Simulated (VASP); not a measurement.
Calculation: PBE GGA, VASP's PBE PAW potentials (set 64) (plane waves; VASP).

The input files of a VASP run:

### INCAR
```
! general
SYSTEM   =  SnTe
PREC     =  Accurate
ENCUT    =  300
LREAL    =  .False.
LASPH    =  .True.

! electronic loop
EDIFF    =  1E-6
NELM     =  100
ALGO     =  Normal
LMAXMIX  =  4

! smearing
ISMEAR   =  0
SIGMA    =  0.2

! functional
GGA      =  PE

! ions
ISIF     =  2

! output
LWAVE    =  .False.
LCHARG   =  .False.
```

File POSCAR:
```
SnTe
4.5054230
  0.0000000000   0.7071067467   0.7071067467
  0.7071067467   0.0000000000   0.7071067467
  0.7071067467   0.7071067467   0.0000000000
Sn Te
1 1
Cartesian
 -0.0101582955   0.0152805768   0.0060712185
  0.7172650422   0.6918261699   0.7010355282
```

**KPOINTS**
```
Automatic mesh
0
Gamma
6 6 6
0 0 0
```

POTCAR, in this order: Sn_d Te (PBE.64 set). Program: vasp_std.

What VASP printed:

### OSZICAR
```
       N       E                     dE             d eps       ncg     rms          rms(c)
DAV:   1     0.101185716732E+03    0.10119E+03   -0.74164E+03  3148   0.115E+03
DAV:   2     0.812658738955E-01   -0.10110E+03   -0.99394E+02  3418   0.288E+02
DAV:   3    -0.744889162684E+01   -0.75302E+01   -0.75009E+01  4018   0.830E+01
DAV:   4    -0.761387221464E+01   -0.16498E+00   -0.16495E+00  3546   0.134E+01
DAV:   5    -0.761986839674E+01   -0.59962E-02   -0.59961E-02  4188   0.227E+00    0.461E+00
DAV:   6    -0.756339386157E+01    0.56475E-01   -0.13939E-01  3796   0.261E+00    0.292E+00
DAV:   7    -0.756413555626E+01   -0.74169E-03   -0.54499E-02  3812   0.125E+00    0.814E-01
DAV:   8    -0.756434634822E+01   -0.21079E-03   -0.73717E-03  3604   0.755E-01    0.188E-01
DAV:   9    -0.756447365849E+01   -0.12731E-03   -0.54075E-04  3856   0.246E-01    0.352E-02
DAV:  10    -0.756448669237E+01   -0.13034E-04   -0.76487E-05  3286   0.756E-02    0.183E-02
DAV:  11    -0.756449367674E+01   -0.69844E-05   -0.27620E-05  3436   0.424E-02    0.191E-02
DAV:  12    -0.756449326721E+01    0.40953E-06   -0.19261E-06  3082   0.937E-03
   1 F= -.75644933E+01 E0= -.75633762E+01  d E =-.223405E-02
```

File OUTCAR:
```
------------------------ aborting loop because EDIFF is reached ----------------------------------------
  FORCE on cell =-STRESS in cart. coord.  units (eV):
  Direction    XX          YY          ZZ          XY          YZ          ZX
  --------------------------------------------------------------------------------------
  Total        0.3305515      0.4527199      0.2717871     -0.0529440      0.0319780     -0.0233177
  in kB        8.1895131     11.2162704      6.7336074     -1.3117039      0.7922646     -0.5777034
  external PRESSURE =       8.7131303 kB  Pullay stress =       0.0000000 kB
  volume of cell :       64.67
      direct lattice vectors                 reciprocal lattice vectors
     0.000000000  3.185815000  3.185815000    -0.156945711  0.156945711  0.156945711
     3.185815000  0.000000000  3.185815000     0.156945711 -0.156945711  0.156945711
     3.185815000  3.185815000  0.000000000     0.156945711  0.156945711 -0.156945711
 POSITION                                       TOTAL-FORCE (eV/Angst)
 -----------------------------------------------------------------------------------
      6.32586      3.25466      3.21317         0.017050     -0.032957     -0.007919
      3.23158      3.11697      3.15846        -0.017050      0.032957      0.007919
 -----------------------------------------------------------------------------------
    total drift:                               -0.000179     -0.000158      0.000108
  FREE ENERGIE OF THE ION-ELECTRON SYSTEM (eV)
  ---------------------------------------------------
  free  energy   TOTEN  =        -7.5644932672 eV

  energy  without entropy=       -7.5622592137  energy(sigma->0) =       -7.56337624
```
(Selected blocks of OUTCAR.)

At this cut-off the stress carries a Pulay error, which pulls relaxed volumes low.

The structure comes from a computed database's SnTe entry; how it stands against other phases isn't given here. The cell was not relaxed at this level, atoms are displaced from their ideal sites.
